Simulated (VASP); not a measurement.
Method: PBE GGA, VASP's PBE PAW potentials (set 64) (plane waves; VASP).

A VASP calculation is set up with these files.

KPOINTS:
```
k-points along high-symmetry lines
15
Line-mode
Reciprocal
  0.000000   0.000000   0.000000 ! GAMMA
  0.500000   0.000000   0.500000 ! X

  0.500000   0.000000   0.500000 ! X
  0.625000   0.250000   0.625000 ! U

  0.375000   0.375000   0.750000 ! K
  0.000000   0.000000   0.000000 ! GAMMA

  0.000000   0.000000   0.000000 ! GAMMA
  0.500000   0.500000   0.500000 ! L

  0.500000   0.500000   0.500000 ! L
  0.500000   0.250000   0.750000 ! W

  0.500000   0.250000   0.750000 ! W
  0.500000   0.000000   0.500000 ! X
```

**POSCAR**
```
Ir
1
    0.0000000000     1.9361131712     1.9361131712
    1.9361131712     0.0000000000     1.9361131712
    1.9361131712     1.9361131712     0.0000000000
Ir
1
Direct
  0.0000000000   0.0000000000   0.0000000000
```

**INCAR**
```
ALGO=Normal
EDIFF=1E-7
ENCUT=400
GGA=PE
ICHARG=11
ISMEAR=0
LASPH=.True.
LCHARG=.False.
LMAXMIX=6
LORBIT=11
LREAL=.False.
LWAVE=.False.
NELM=100
PREC=Accurate
SIGMA=0.05
SYSTEM=Ir
```

POTCAR, in this order: Ir (PBE.64 set). Program: vasp_std. Read from the step before: CHGCAR.

The run wrote:

OSZICAR:
```
       N       E                     dE             d eps       ncg     rms          rms(c)
DAV:   1     0.340133798656E+02    0.34013E+02   -0.38073E+03  1568   0.806E+02
DAV:   2    -0.825819030794E+01   -0.42272E+02   -0.38924E+02  1448   0.186E+02
DAV:   3    -0.878482028403E+01   -0.52663E+00   -0.52551E+00  2024   0.276E+01
DAV:   4    -0.878875340756E+01   -0.39331E-02   -0.39325E-02  1856   0.174E+00
DAV:   5    -0.878879921408E+01   -0.45807E-04   -0.45806E-04  2064   0.123E-01
DAV:   6    -0.878880007626E+01   -0.86218E-06   -0.86266E-06  1912   0.111E-02
DAV:   7    -0.878880008476E+01   -0.85024E-08   -0.79939E-08  1976   0.607E-04
   1 F= -.87888001E+01 E0= -.87879569E+01  d E =-.168637E-02
```

File OUTCAR:
```
 val. band max:       10.4312127234   @ k =   0.3929   0.0000   0.3929

 cond. band min:      10.4535352327   @ k =   0.5000   0.0357   0.5357



 k-point     1 :       0.0000    0.0000    0.0000
  band No.  band energies     occupation
      1      -0.8784      2.00000
      2       6.2276      2.00000
      3       6.2276      2.00000
      4       6.2276      2.00000
      5       8.8083      2.00000
      6       8.8083      2.00000
      7      24.3389      0.00000
      8      29.7736      0.00000

 k-point     2 :       0.0357    0.0000    0.0357
  band No.  band energies     occupation
      1      -0.8043      2.00000
      2       6.1710      2.00000
      3       6.2688      2.00000
      4       6.2688      2.00000
      5       8.7438      2.00000
      6       8.8300      2.00000
      7      24.4669      0.00000
      8      29.5072      0.00000

 k-point     3 :       0.0714    0.0000    0.0714
  band No.  band energies     occupation
      1      -0.5844      2.00000
      2       6.0076      2.00000
      3       6.3921      2.00000
      4       6.3921      2.00000
      5       8.5568      2.00000
      6       8.8942      2.00000
      7      24.8429      0.00000
      8      28.9468      0.00000

 k-point     4 :       0.1071    0.0000    0.1071
  band No.  band energies     occupation
      1      -0.2266      2.00000
      2       5.7548      2.00000
      3       6.5962      2.00000
      4       6.5962      2.00000
      5       8.2676      2.00000
      6       8.9989      2.00000
      7      25.4446      0.00000
      8      28.4062      0.00000

 k-point     5 :       0.1429    0.0000    0.1429
  band No.  band energies     occupation
      1       0.2534      2.00000
      2       5.4362      2.00000
      3       6.8790      2.00000
      4       6.8790      2.00000
      5       7.9101      2.00000
      6       9.1404      2.00000
      7      26.2390      0.00000
      8      28.0098      0.00000
...
```

The density is held fixed in this step, so its total energy and stress have no physical meaning. Unless said otherwise, spin-orbit coupling is left out, though it shifts the bands of the heavy elements here.

The crystal is Ir in the fcc structure, a metal. The "val. band max" and "cond. band min" lines only give the highest mostly filled and lowest mostly empty levels among the k-points sampled on the path, so the small difference between them is no band gap. It was relaxed first.
